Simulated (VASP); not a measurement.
OSZICAR of a VASP run on PtTe₂ (space group P-3m1):

OSZICAR:
```
       N       E                     dE             d eps       ncg     rms          rms(c)
DAV:   1     0.749759000666E+02    0.74976E+02   -0.67579E+03   992   0.778E+02
DAV:   2    -0.138152164635E+02   -0.88791E+02   -0.87167E+02  1283   0.174E+02
DAV:   3    -0.167968033940E+02   -0.29816E+01   -0.29664E+01  1100   0.348E+01
DAV:   4    -0.168413608506E+02   -0.44557E-01   -0.44462E-01  1452   0.453E+00
DAV:   5    -0.168417136345E+02   -0.35278E-03   -0.35278E-03  1086   0.295E-01    0.137E+01
DAV:   6    -0.165291883860E+02    0.31253E+00   -0.24496E+00  1016   0.146E+01    0.926E+00
DAV:   7    -0.164063895022E+02    0.12280E+00   -0.65594E-01   995   0.821E+00    0.389E+00
DAV:   8    -0.163703369690E+02    0.36053E-01   -0.82282E-02  1051   0.251E+00    0.104E+00
DAV:   9    -0.163688496891E+02    0.14873E-02   -0.83893E-03  1100   0.787E-01    0.502E-01
DAV:  10    -0.163688560665E+02   -0.63773E-05   -0.12296E-03  1079   0.299E-01    0.883E-02
DAV:  11    -0.163687973003E+02    0.58766E-04   -0.19835E-04  1100   0.134E-01    0.214E-02
DAV:  12    -0.163687972275E+02    0.72817E-07   -0.20193E-05  1030   0.301E-02    0.242E-02
DAV:  13    -0.163687973792E+02   -0.15166E-06   -0.14075E-06   701   0.823E-03
   1 F= -.16368797E+02 E0= -.16367222E+02  d E =-.315154E-02
```

Task: Which electronic solver shows in the log?

Result: It is blocked Davidson (ALGO = Normal, or the opening steps of other solvers). The INCAR had ALGO = Normal.

Task: Can the final energy be trusted as converged?

Result: The calculation finished and met its thresholds. It stopped with EDIFF = 1E-6, NELM = 100 (LDA (Ceperley-Alder, Perdew-Zunger), plane waves, VASP's LDA PAW potentials (set 64)).

The structure is a typed PtTe2 crystal (P-3m1). The cell was not relaxed at this level.
